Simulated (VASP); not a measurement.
All values below come from vdW-DF2, VASP's PBE PAW potentials (set 64) (plane waves; VASP).

VASP ran on this input.

File KPOINTS:
```
kpoints
0
gamma
  7 7 4
```

**POSCAR**
```
HfS2
1
    1.7984440475    -3.1149962551    -0.0000000000
    1.7984440475     3.1149962551     0.0000000000
    0.0000000000     0.0000000000     5.8052206458
Hf S
1 2
Direct
  0.0000000000   0.0000000000   1.0000000000
  0.3333330000   0.6666670000   0.2484982130
  0.6666670000   0.3333330000   0.7515017870
```

### INCAR
```
AGGAC  =  0.0
ALGO  =  Normal
EDIFF  =  1E-6
EDIFFG  =  -0.02
ENCUT  =  520
GGA  =  ML
IBRION  =  2
ISIF  =  3
ISMEAR  =  0
LASPH  =  .True.
LCHARG  =  .False.
LMAXMIX  =  6
LREAL  =  .False.
LUSE_VDW  =  .True.
LWAVE  =  .False.
NELM  =  100
NSW  =  60
PREC  =  Accurate
SIGMA  =  0.05
SYSTEM  =  HfS2
ZAB_VDW  =  -1.8867
```

POTCAR, in this order: Hf_pv S (PBE.64 set). Program: vasp_std.

What VASP printed:

**OSZICAR**
```
...
DAV:   5    -0.163327593710E+02   -0.51845E-06   -0.92298E-07   595   0.605E-03
   4 F= -.16332759E+02 E0= -.16332759E+02  d E =-.148508E+00
       N       E                     dE             d eps       ncg     rms          rms(c)
DAV:   1    -0.163526215849E+02   -0.19863E-01   -0.82866E-01   847   0.639E+00    0.114E+00
DAV:   2    -0.163470713471E+02    0.55502E-02   -0.58216E-02  1162   0.143E+00    0.555E-01
DAV:   3    -0.163459303069E+02    0.11410E-02   -0.27503E-03  1029   0.372E-01    0.366E-01
DAV:   4    -0.163451722071E+02    0.75810E-03   -0.11448E-03  1129   0.252E-01    0.124E-01
DAV:   5    -0.163450727132E+02    0.99494E-04   -0.22808E-04  1128   0.114E-01    0.900E-02
DAV:   6    -0.163450723221E+02    0.39107E-06   -0.26224E-05  1170   0.421E-02    0.107E-02
DAV:   7    -0.163450725631E+02   -0.24101E-06   -0.65427E-07   518   0.663E-03
   5 F= -.16345073E+02 E0= -.16345073E+02  d E =-.123132E-01
       N       E                     dE             d eps       ncg     rms          rms(c)
DAV:   1    -0.163550229985E+02   -0.99507E-02   -0.72204E-01   847   0.597E+00    0.107E+00
DAV:   2    -0.163503035229E+02    0.47195E-02   -0.50497E-02  1169   0.133E+00    0.510E-01
DAV:   3    -0.163493297586E+02    0.97376E-03   -0.23035E-03  1022   0.343E-01    0.337E-01
DAV:   4    -0.163486755910E+02    0.65417E-03   -0.10085E-03  1113   0.238E-01    0.113E-01
DAV:   5    -0.163485983866E+02    0.77204E-04   -0.18409E-04  1128   0.103E-01    0.840E-02
DAV:   6    -0.163485983545E+02    0.32110E-07   -0.22105E-05  1131   0.385E-02    0.915E-03
DAV:   7    -0.163485985570E+02   -0.20255E-06   -0.51351E-07   511   0.603E-03
   6 F= -.16348599E+02 E0= -.16348599E+02  d E =-.158392E-01
       N       E                     dE             d eps       ncg     rms          rms(c)
DAV:   1    -0.163531371300E+02   -0.45388E-02   -0.29082E-01   840   0.332E+00    0.421E-01
DAV:   2    -0.163517976949E+02    0.13394E-02   -0.14656E-02   840   0.837E-01    0.335E-01
DAV:   3    -0.163514187485E+02    0.37895E-03   -0.86708E-04  1090   0.189E-01    0.172E-01
DAV:   4    -0.163512292438E+02    0.18950E-03   -0.41391E-04  1015   0.113E-01    0.675E-02
DAV:   5    -0.163512059229E+02    0.23321E-04   -0.74719E-05  1106   0.564E-02    0.291E-02
DAV:   6    -0.163512038302E+02    0.20927E-05   -0.13276E-05  1134   0.254E-02    0.128E-02
DAV:   7    -0.163512036290E+02    0.20117E-06   -0.21192E-06   746   0.911E-03
   7 F= -.16351204E+02 E0= -.16351204E+02  d E =-.260507E-02
       N       E                     dE             d eps       ncg     rms          rms(c)
DAV:   1    -0.163723788105E+02   -0.21175E-01   -0.26048E+00   840   0.995E+00    0.135E+00
DAV:   2    -0.163608329688E+02    0.11546E-01   -0.13185E-01   840   0.251E+00    0.103E+00
DAV:   3    -0.163574355257E+02    0.33974E-02   -0.74609E-03  1090   0.555E-01    0.554E-01
DAV:   4    -0.163555840788E+02    0.18514E-02   -0.40078E-03  1008   0.343E-01    0.217E-01
DAV:   5    -0.163553645787E+02    0.21950E-03   -0.76610E-04  1099   0.177E-01    0.849E-02
DAV:   6    -0.163553498172E+02    0.14762E-04   -0.13853E-04  1127   0.793E-02    0.384E-02
DAV:   7    -0.163553484069E+02    0.14103E-05   -0.23860E-05  1050   0.297E-02    0.264E-02
DAV:   8    -0.163553482808E+02    0.12608E-06   -0.12287E-06   674   0.833E-03
   8 F= -.16355348E+02 E0= -.16355348E+02  d E =-.674972E-02
       N       E                     dE             d eps       ncg     rms          rms(c)
DAV:   1    -0.163664517615E+02   -0.11103E-01   -0.34914E-01   882   0.408E+00    0.111E+00
DAV:   2    -0.163592507214E+02    0.72010E-02   -0.17769E-02   882   0.977E-01    0.357E-01
DAV:   3    -0.163570770524E+02    0.21737E-02   -0.41392E-03  1001   0.405E-01    0.144E-01
DAV:   4    -0.163566947338E+02    0.38232E-03   -0.10280E-03  1064   0.213E-01    0.159E-01
DAV:   5    -0.163566681519E+02    0.26582E-04   -0.46562E-05  1263   0.507E-02    0.837E-02
DAV:   6    -0.163566617170E+02    0.64348E-05   -0.19182E-05  1120   0.287E-02    0.118E-02
DAV:   7    -0.163566616623E+02    0.54685E-07   -0.67818E-07   533   0.600E-03
   9 F= -.16356662E+02 E0= -.16356662E+02  d E =-.131338E-02
       N       E                     dE             d eps       ncg     rms          rms(c)
DAV:   1    -0.163566764455E+02   -0.14729E-04   -0.41393E-04   931   0.140E-01    0.363E-02
DAV:   2    -0.163566671417E+02    0.93038E-05   -0.22038E-05   924   0.339E-02    0.136E-02
DAV:   3    -0.163566645060E+02    0.26357E-05   -0.50101E-06  1015   0.141E-02    0.505E-03
DAV:   4    -0.163566641719E+02    0.33407E-06   -0.11339E-06   518   0.751E-03
  10 F= -.16356664E+02 E0= -.16356664E+02  d E =-.131589E-02
       N       E                     dE             d eps       ncg     rms          rms(c)
DAV:   1    -0.163566689492E+02   -0.44432E-05   -0.16667E-04   854   0.890E-02    0.260E-02
DAV:   2    -0.163566653012E+02    0.36480E-05   -0.85380E-06   861   0.213E-02    0.708E-03
DAV:   3    -0.163566641863E+02    0.11149E-05   -0.20169E-06   744   0.918E-03    0.345E-03
DAV:   4    -0.163566641205E+02    0.65748E-07   -0.65685E-07   448   0.584E-03
  11 F= -.16356664E+02 E0= -.16356664E+02  d E =-.131584E-02
       N       E                     dE             d eps       ncg     rms          rms(c)
DAV:   1    -0.163572297719E+02   -0.56559E-03   -0.35383E-02   840   0.120E+00    0.150E-01
DAV:   2    -0.163569463759E+02    0.28340E-03   -0.17867E-03   861   0.298E-01    0.112E-01
DAV:   3    -0.163568808784E+02    0.65497E-04   -0.15408E-04  1121   0.739E-02    0.560E-02
DAV:   4    -0.163568540987E+02    0.26780E-04   -0.51516E-05  1043   0.397E-02    0.217E-02
DAV:   5    -0.163568489106E+02    0.51881E-05   -0.11501E-05  1050   0.213E-02    0.114E-02
DAV:   6    -0.163568481899E+02    0.72075E-06   -0.14735E-06   637   0.979E-03
  12 F= -.16356848E+02 E0= -.16356848E+02  d E =-.184069E-03
       N       E                     dE             d eps       ncg     rms          rms(c)
DAV:   1    -0.163598459052E+02   -0.29970E-02   -0.25969E-01   840   0.324E+00    0.415E-01
DAV:   2    -0.163577698701E+02    0.20760E-02   -0.13138E-02   861   0.807E-01    0.301E-01
DAV:   3    -0.163572869552E+02    0.48291E-03   -0.11200E-03  1106   0.200E-01    0.152E-01
DAV:   4    -0.163570883529E+02    0.19860E-03   -0.38549E-04  1043   0.109E-01    0.592E-02
DAV:   5    -0.163570525123E+02    0.35841E-04   -0.90248E-05  1050   0.599E-02    0.311E-02
DAV:   6    -0.163570496841E+02    0.28282E-05   -0.12810E-05  1197   0.266E-02    0.150E-02
DAV:   7    -0.163570495249E+02    0.15916E-06   -0.17434E-06   654   0.843E-03
  13 F= -.16357050E+02 E0= -.16357050E+02  d E =-.385404E-03
       N       E                     dE             d eps       ncg     rms          rms(c)
DAV:   1    -0.163571182190E+02   -0.68535E-04   -0.10740E-02   840   0.661E-01    0.177E-01
DAV:   2    -0.163571165726E+02    0.16464E-05   -0.61295E-04  1078   0.168E-01    0.716E-02
DAV:   3    -0.163570970475E+02    0.19525E-04   -0.30145E-05  1015   0.384E-02    0.404E-02
DAV:   4    -0.163570950326E+02    0.20149E-05   -0.12359E-05  1099   0.233E-02    0.194E-02
DAV:   5    -0.163570953131E+02   -0.28053E-06   -0.10813E-06   511   0.755E-03
  14 F= -.16357095E+02 E0= -.16357095E+02  d E =-.457882E-04
       N       E                     dE             d eps       ncg     rms          rms(c)
DAV:   1    -0.163571079253E+02   -0.12893E-04   -0.97669E-04   840   0.200E-01    0.546E-02
DAV:   2    -0.163571077602E+02    0.16510E-06   -0.56355E-05  1085   0.508E-02    0.222E-02
DAV:   3    -0.163571059754E+02    0.17848E-05   -0.26016E-06   719   0.116E-02    0.119E-02
DAV:   4    -0.163571055937E+02    0.38168E-06   -0.14991E-06   651   0.867E-03
  15 F= -.16357106E+02 E0= -.16357106E+02  d E =-.560688E-04
```

OUTCAR:
```
------------------------ aborting loop because EDIFF is reached ----------------------------------------
  FORCE on cell =-STRESS in cart. coord.  units (eV):
  Direction    XX          YY          ZZ          XY          YZ          ZX
  --------------------------------------------------------------------------------------
  Total        0.0425988      0.0425988      0.0006554      0.0000000      0.0000000     -0.0000000
  in kB        0.9351335      0.9351334      0.0143882      0.0000000      0.0000000     -0.0000000
  external PRESSURE =       0.6282184 kB  Pullay stress =       0.0000000 kB
  volume of cell :       72.99
      direct lattice vectors                 reciprocal lattice vectors
     1.866892115 -3.233551761  0.000000000     0.267824796 -0.154628729 -0.000000000
     1.866892115  3.233551761  0.000000000     0.267824796  0.154628729  0.000000000
    -0.000000000 -0.000000000  6.045124310    -0.000000000 -0.000000000  0.165422570
  FREE ENERGIE OF THE ION-ELECTRON SYSTEM (eV)
  ---------------------------------------------------
  free  energy   TOTEN  =       -16.3571055937 eV

  energy  without entropy=      -16.3571055937  energy(sigma->0) =      -16.35710559

 reached required accuracy - stopping structural energy minimisation
```
(Selected blocks of OUTCAR.)

**CONTCAR**
```
HfS2
   1.00000000000000
     1.8668921148265474   -3.2335517613348426    0.0000000000000000
     1.8668921148265474    3.2335517613348426    0.0000000000000000
    -0.0000000000000000   -0.0000000000000001    6.0451243097522465
  Hf              S
     1     2
Direct
     0.0000000000000000    0.0000000000000000    0.0000000000000000
     0.3333330000000032    0.6666669999999968    0.2391914980032514
     0.6666669999999968    0.3333330000000032    0.7608085019967488
```

Energy and stress use the plane-wave basis of the starting cell.

The compound is HfS2 in the 1T layered structure. This run relaxes it. Symmetry was kept, so distortions that lower it aren't found. The start is the result of an earlier pass.
